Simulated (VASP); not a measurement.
Energy against volume of ZrN (rock salt). Computed with PBE GGA with D3 dispersion (zero damping), VASP's PBE PAW potentials (set 64) (plane waves; VASP).

```tsv
V (Å³/atom)	E (eV/atom)
11.163	-10.46292
11.519	-10.49339
11.876	-10.50321
12.232	-10.49543
12.588	-10.47267
```

Task: Fit a third-order Birch-Murnaghan equation of state.

Result: 
The volume per atom is 11.89 Å³/atom and the bulk modulus is 262 GPa. The pressure derivative of the bulk modulus is 4.35 and the lattice constant a is 4.564 Å.

The compound is ZrN in the rock salt structure. It was relaxed first.
